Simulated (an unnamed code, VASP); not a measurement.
# Al5Cu33: VASP beside the unnamed code

One calculation is typed for both programs; each brings its own data sets. How far apart do they land? The cell is taken from a series of runs on this material, whose earlier steps may have relaxed, scaled, displaced or heated it; both programs get it as it stands.

Method: plane waves, with VASP 6.6.1 beside it; PBE, in the unnamed code.

## Step 1: Starting point

The cell holds 76 atoms: 10 Al and 66 Cu. Cell: a = 7.370 Å, b = 6.894 Å, c = 19.810 Å, α = 90.0°, β = 90.0°, γ = 74.5°. It derives from Cu. Two grains of Cu, mirror images, two boundaries a cell, the joint chosen and relaxed with the MACE-MP-0b2 potential; the cell scaled by Vegard's rule for 10 Al among 76 atoms, 8 of them put at random on the 25 sites nearest the other grain and the rest on the 25 sites farthest from it; atoms relaxed with that potential at fixed cell. Lattice constants are starting values near those of PBE. The structure's axis is c.

## Step 2: unnamed code: single point, PBE

The unnamed code runs on its default PAW (the set named soft_2) files.

With cell and atoms fixed, the geometry can't cause a difference; cores, projectors, grids and the points listed under the comparison can.

The input, input.yaml:

```yaml
crystal:
  lattice:
    - [7.36996, 0.0, 0.0]
    - [1.84249, 6.64319, 0.0]
    - [0.0, 0.0, 19.8096]
  atoms:
    - { symbol: Al, position: [0.17894, 0.26142, 0.00128] }
    - { symbol: Cu, position: [0.28938, 0.84666, 0.99952] }
    - { symbol: Al, position: [0.39124, 0.49372, 0.0588] }
    - { symbol: Cu, position: [0.48386, 0.07926, 0.06623] }
    - { symbol: Cu, position: [0.06979, 0.69569, 0.09464] }
    - { symbol: Cu, position: [0.17738, 0.31032, 0.1253] }
    - { symbol: Cu, position: [0.27039, 0.92036, 0.14178] }
    - { symbol: Cu, position: [0.36448, 0.54919, 0.18048] }
    - { symbol: Cu, position: [0.46175, 0.1465, 0.19586] }
    - { symbol: Cu, position: [0.05711, 0.77464, 0.2269] }
    - { symbol: Al, position: [0.15465, 0.38225, 0.24974] }
    - { symbol: Cu, position: [0.25149, 0.99329, 0.27525] }
    - { symbol: Cu, position: [0.34613, 0.61975, 0.30621] }
    - { symbol: Cu, position: [0.44578, 0.2195, 0.32011] }
    - { symbol: Cu, position: [0.03582, 0.85091, 0.35744] }
    - { symbol: Cu, position: [0.13335, 0.46239, 0.37286] }
    - { symbol: Cu, position: [0.23295, 0.06697, 0.40702] }
    - { symbol: Cu, position: [0.31961, 0.69768, 0.43303] }
    - { symbol: Cu, position: [0.4206, 0.30227, 0.43784] }
    - { symbol: Cu, position: [0.01879, 0.92786, 0.49988] }
    - { symbol: Cu, position: [0.12254, 0.50987, 0.49763] }
    - { symbol: Cu, position: [0.37801, 0.45046, 0.94041] }
    - { symbol: Al, position: [0.50662, 0.05236, 0.93476] }
    - { symbol: Cu, position: [0.07819, 0.70336, 0.90994] }
    - { symbol: Al, position: [0.16366, 0.31406, 0.86744] }
    - { symbol: Cu, position: [0.2695, 0.92359, 0.86068] }
    - { symbol: Cu, position: [0.36525, 0.54735, 0.821] }
    - { symbol: Cu, position: [0.46335, 0.15391, 0.80438] }
    - { symbol: Cu, position: [0.06126, 0.77747, 0.77702] }
    - { symbol: Cu, position: [0.15169, 0.39358, 0.74611] }
    - { symbol: Cu, position: [0.24796, 0.00108, 0.72555] }
    - { symbol: Cu, position: [0.34253, 0.62649, 0.69584] }
    - { symbol: Cu, position: [0.44139, 0.21923, 0.67814] }
    - { symbol: Cu, position: [0.03976, 0.85096, 0.64094] }
    - { symbol: Al, position: [0.14381, 0.45614, 0.62091] }
    - { symbol: Cu, position: [0.23278, 0.0648, 0.59001] }
    - { symbol: Cu, position: [0.3282, 0.69212, 0.56354] }
    - { symbol: Cu, position: [0.43322, 0.28858, 0.55507] }
    - { symbol: Cu, position: [0.68488, 0.26343, 0.00025] }
    - { symbol: Cu, position: [0.79573, 0.8296, 0.00165] }
    - { symbol: Cu, position: [0.87875, 0.46544, 0.06114] }
    - { symbol: Al, position: [0.96827, 0.06313, 0.06867] }
    - { symbol: Cu, position: [0.58215, 0.71177, 0.09619] }
    - { symbol: Cu, position: [0.66909, 0.3098, 0.1279] }
    - { symbol: Cu, position: [0.769, 0.92118, 0.1476] }
    - { symbol: Cu, position: [0.86181, 0.54677, 0.18038] }
    - { symbol: Cu, position: [0.96382, 0.15047, 0.19632] }
    - { symbol: Cu, position: [0.5561, 0.77232, 0.22862] }
    - { symbol: Cu, position: [0.65425, 0.38315, 0.25013] }
    - { symbol: Cu, position: [0.75036, 0.9958, 0.2757] }
    - { symbol: Cu, position: [0.84393, 0.62069, 0.30551] }
    - { symbol: Cu, position: [0.94314, 0.22103, 0.32116] }
    - { symbol: Cu, position: [0.53926, 0.84821, 0.35985] }
    - { symbol: Cu, position: [0.63655, 0.45737, 0.37184] }
    - { symbol: Cu, position: [0.73269, 0.07, 0.40927] }
    - { symbol: Cu, position: [0.83126, 0.69885, 0.43389] }
    - { symbol: Cu, position: [0.92829, 0.30177, 0.43888] }
    - { symbol: Cu, position: [0.5197, 0.92484, 0.49889] }
    - { symbol: Al, position: [0.62056, 0.51664, 0.49421] }
    - { symbol: Cu, position: [0.88396, 0.47263, 0.942] }
    - { symbol: Cu, position: [0.97828, 0.07625, 0.93417] }
    - { symbol: Cu, position: [0.57173, 0.68677, 0.9085] }
    - { symbol: Cu, position: [0.67714, 0.30418, 0.87437] }
    - { symbol: Cu, position: [0.77677, 0.9117, 0.85661] }
    - { symbol: Cu, position: [0.85944, 0.54579, 0.82168] }
    - { symbol: Cu, position: [0.95902, 0.15001, 0.80201] }
    - { symbol: Cu, position: [0.54984, 0.78205, 0.77639] }
    - { symbol: Cu, position: [0.65062, 0.38999, 0.75056] }
    - { symbol: Cu, position: [0.74853, 0.00783, 0.72555] }
    - { symbol: Al, position: [0.84168, 0.64055, 0.70062] }
    - { symbol: Cu, position: [0.94465, 0.22794, 0.6774] }
    - { symbol: Cu, position: [0.53516, 0.84764, 0.6408] }
    - { symbol: Al, position: [0.62883, 0.45001, 0.62707] }
    - { symbol: Cu, position: [0.73641, 0.05734, 0.59124] }
    - { symbol: Cu, position: [0.82715, 0.68563, 0.56629] }
    - { symbol: Cu, position: [0.9203, 0.29616, 0.55677] }
kpoints:
  mp_grid: { grid: [2, 2, 1] }
hamiltonian:
  xc: pbe
scf:
  occupations: { method: fermi_dirac, width: 0.1 }
output:
  forces: true
```

Launch:

```bash
> dft run input.yaml --threads 6 --pin off --max-ram 102400MiB --backend cuda --events-out ev --progress --plain --runs-dir out
```

Numbers of over 12 decimals in the logs are rounded to 6 here.

Log:

```text
Engine: dft, x86_64-unknown-linux-gnu
Pseudopotentials: kind: paw
Pseudopotential: Al, paw, valence charge 3, recommended cutoff 420 eV (normal), Al.paw
Pseudopotential: Cu, paw, valence charge 19, recommended cutoff 420 eV (normal), Cu.paw
Functional definition: PBE
  parameter kappa = 0.804
  parameter beta = 0.066725
  exchange = pbe_x(kappa = kappa, mu = beta*pi^2/3)
  correlation = pbe_c(beta = beta)
device memory: the entry about to start is reckoned to put 16.6 GiB on a device that reports 70.1 GiB free
GPU FFT provider: cuFFT
GPU libraries: cuBLAS 13.8.2, cuFFT 12.4.0, cuSOLVER 12.3.4
Crystal: 76 atoms, lattice volume = 969.879 Å³
Basis set: ecut = 420 eV, 18961 PW (Γ), exchange–correlation on 100×96×270 points (8 copies of the dense FFT grid, shifted against one another)
Bands: 718, of which v1, the nominal top of the filled ones, is band 642 counted from 1 (641 counted from 0)
Symmetry: 1 space group operations
Space group: P1 (ITA 1), of the structure as read, at distance tolerance 9.9e-5 Å
k-points: 4
Non-local potential: Al, projectors of the file, l = 0: 2, l = 1: 2, l = 2: 1
Non-local potential: Cu, projectors of the file, l = 0: 3, l = 1: 2, l = 2: 3, l = 3: 1
PAW form: soft (Blöchl's): semilocal exchange-correlation on the pseudo side does not see the compensation charge
PAW one-centre angular grid: Al, 110 points (default); XC on 64 Gauss nodes
PAW one-centre angular grid: Cu, 590 points (default); XC on 64 Gauss nodes
Initial density: superposition of atomic densities (neutral atoms: chi_scale 0, normalization atom), corrected by the library's trained network
Initial wavefunctions: pseudopotential atomic-orbital guess
GPU buffer pool allocated for 324000 grid points (all kernels)
GPU transforms: local potential and band sums: pruned to the plane-wave sphere, on 50×48×135
Functional: x = pbe(κ = 0.804, μ = 0.219515), c = pbe(β = 0.066725)
SCF iter   1: F=—  HF=-442638.163493 eV  |F-HF|=—  |Δ(HF+E_count)|=         —  Δρ=3.95e-3  dr2=1.12e0  ethr=1.77e-3  ⟨swp⟩=5.0  Hψ=8539  notcnv=0  defer=137
preconditioner: auto → Kerker (q_TF=auto, 2.859 Å⁻¹)  [metal: Δε(μ)=0.008 eV  Ē_g=6.754 eV  σ=0.100 eV  W_gap=0.02  n_scr=378 (ndim 8)  ℏωp=32.8 eV  f_vac=0.001  D(μ)=21.33/eV (n_scr^D=132)]
SCF iter   2: F=—  HF=-442638.143823 eV  |F-HF|=—  |Δ(HF+E_count)|=   1.97e-2  Δρ=1.52e-3  dr2=4.87e-1  ethr=8.71e-5  ⟨swp⟩=1.2  Hψ=3428  notcnv=0  defer=145
SCF iter   3: F=—  HF=-442638.145929 eV  |F-HF|=—  |Δ(HF+E_count)|=   2.11e-3  Δρ=1.59e-3  dr2=2.14e-1  ethr=3.79e-5  ⟨swp⟩=1.0  Hψ=2718  notcnv=0  defer=145
SCF iter   4: F=—  HF=-442638.152548 eV  |F-HF|=—  |Δ(HF+E_count)|=   6.62e-3  Δρ=4.37e-4  dr2=9.44e-3  ethr=1.67e-5  ⟨swp⟩=1.0  Hψ=2718  notcnv=0  defer=145
SCF iter   5: F=—  HF=-442638.155500 eV  |F-HF|=—  |Δ(HF+E_count)|=   2.95e-3  Δρ=1.75e-4  dr2=1.37e-3  ethr=7.35e-7  ⟨swp⟩=1.0  Hψ=2718  notcnv=0  defer=145
SCF iter   6: F=—  HF=-442638.125133 eV  |F-HF|=—  |Δ(HF+E_count)|=   3.04e-2  Δρ=1.23e-4  dr2=2.11e-4  ethr=1.07e-7  ⟨swp⟩=2.0  Hψ=3924  notcnv=0  defer=145
SCF iter   7: F=—  HF=-442638.125102 eV  |F-HF|=—  |Δ(HF+E_count)|=   3.10e-5  Δρ=4.08e-5  dr2=4.86e-5  ethr=1.65e-8  ⟨swp⟩=2.0  Hψ=5017  notcnv=0  defer=145
SCF iter   8: F=—  HF=-442638.141671 eV  |F-HF|=—  |Δ(HF+E_count)|=   1.66e-2  Δρ=1.79e-5  dr2=7.41e-6  ethr=3.78e-9  ⟨swp⟩=2.0  Hψ=4269  notcnv=0  defer=145
SCF iter   9: F=—  HF=-442638.141671 eV  |F-HF|=—  |Δ(HF+E_count)|=   3.69e-7  Δρ=1.04e-5  dr2=1.10e-6  ethr=5.77e-10  ⟨swp⟩=2.0  Hψ=5282  notcnv=0  defer=145
SCF iter  10: F=—  HF=-442638.141671 eV  |F-HF|=—  |Δ(HF+E_count)|=   6.10e-8  Δρ=7.25e-6  dr2=5.31e-7  ethr=8.55e-11  ⟨swp⟩=2.0  Hψ=5293  notcnv=0  defer=145
SCF iter  11: F=—  HF=-442638.141671 eV  |F-HF|=—  |Δ(HF+E_count)|=   8.16e-8  Δρ=2.46e-6  dr2=1.30e-7  ethr=4.14e-11  ⟨swp⟩=2.0  Hψ=5279  notcnv=0  defer=145
SCF iter  12: F=-442638.141671 eV  HF=-442638.141671 eV  |F-HF|=1.49e-8  |Δ(HF+E_count)|=   1.28e-8  Δρ=9.27e-7  dr2=1.66e-8  ethr=7.79e-12  ⟨swp⟩=3.0  Hψ=7555  notcnv=0
SCF 1 converged in 12 iterations: F = -442638.141671 eV  dr2 = 1.66e-8
  greatest PAW one-centre occupation: 1.000 electrons in one spin orbital (limit 2), on the Cu atom at site 19 (counted from 0), in its partial waves of l = 0
SCF converged after 12 iterations
Free energy (F): -442638.141671 eV
Harris-Foulkes:  -442638.141671 eV  (|F-HF|=1.49e-8)
Internal energy: -442637.414133 eV  (E = F + TS)
E sigma→0 (E₀):  -442637.777902 eV
Entropy (-TS):   -0.727538 eV (-9.573 meV/atom)
Fermi energy:    14.758938 eV
--- Per-component energies (eV) ---
  E_band       = -26084.486678
  E_kinetic    = 20009.083501
  E_local      = -316025.099790  (includes V_loc(G=0)·N_el)
  E_nonlocal   = 25835.876228
  E_hartree    = 140941.280640
  E_xc         = -6297.645254
  E_vxc        = -7902.662118  (∫ρ·V_xc dr)
  E_paw        = -114436.706895  (= ΣΔE_a)
  E_vpaw       = -29884.291623  (= ΣTr[D̂ρ^β])
  E_aug_tail   = 0.018881  (compensation charges beyond the density's cutoff)
  E_ewald      = -192664.221444
  E_smearing   = -0.727538  (= −TS)
  E_closure    = -0.000000  (closes the sum)
  Σ components = -442638.141671   (vs F -442638.141671, Δ=0.00e0)
--- Forces (eV/Å), atoms counted from 1 ---
  atom   1  Al     0.00062943     0.05174623     0.02250884
  atom   2  Cu     0.01378515     0.00195412     0.02551174
  atom   3  Al    -0.00218988    -0.06217281    -0.01303526
  atom   4  Cu     0.02604610     0.07282054    -0.07231530
  atom   5  Cu     0.03779841    -0.01885073     0.03849980
  atom   6  Cu     0.02500017     0.07621057    -0.05066453
  atom   7  Cu    -0.07090384    -0.06237420    -0.03345409
  atom   8  Cu     0.02821548     0.00223076    -0.04585706
  atom   9  Cu    -0.01444924    -0.01401293     0.07652056
  atom  10  Cu    -0.07320263    -0.07426775    -0.00504483
  atom  11  Al    -0.02758994     0.08043053     0.03625278
  atom  12  Cu     0.04705528     0.02148842     0.03715597
  atom  13  Cu    -0.03454836    -0.02040011    -0.12174698
  atom  14  Cu    -0.02324709     0.03143146     0.09985427
  atom  15  Cu    -0.00182352     0.00069329     0.03896761
  atom  16  Cu     0.02005686    -0.02374331    -0.04698454
  atom  17  Cu    -0.01541776     0.08446860     0.05542056
  atom  18  Cu     0.01243994    -0.04845288     0.02251009
  atom  19  Cu     0.06330019     0.06924705    -0.00995810
  atom  20  Cu    -0.00062029    -0.02697668    -0.04417592
  atom  21  Cu    -0.01703977    -0.05485649     0.05398793
  atom  22  Cu     0.13489406    -0.02675899    -0.08786382
  atom  23  Al    -0.05445911     0.21021169     0.01939140
  atom  24  Cu     0.02104253    -0.10123734     0.02108899
[...]
atom  69  Cu     0.00050967    -0.04328775    -0.00188832
  atom  70  Al    -0.05758408    -0.09300956    -0.10237283
  atom  71  Cu    -0.01388567     0.07546987    -0.05475264
  atom  72  Cu     0.04046725    -0.04089681     0.02664958
  atom  73  Al    -0.02704896    -0.09514174    -0.03829190
  atom  74  Cu    -0.00010512     0.10861320     0.00797088
  atom  75  Cu     0.04177853    -0.01502606     0.02260780
  atom  76  Cu    -0.00310372    -0.01326112     0.00623923
  max |Σ_I F_I| component: 1.68e-5 eV/Å
```

The job ended after 3.6 s (1 × NVIDIA H100 80GB HBM3 with 6 threads of AMD EPYC 7R13 (Zen 3), shared host; peak memory 1.3 GiB).

(Part 1 of 2 ends here.)

[Lines on the potential files, build, host, timing and source positions are cut from VASP's logs without a mark.]

[Logs are printed without paths, hosts, clocks, repeated set-up lines and the standing remarks that a program may print on its own settings, such as how far it seeks lower states.]

[Hosts, paths, dates, database ids (printed as entryN), source tags and the programs' standing remarks are cut or masked in the printed files.]

[VASP runs that did not converge can be left out without a line of their own.]
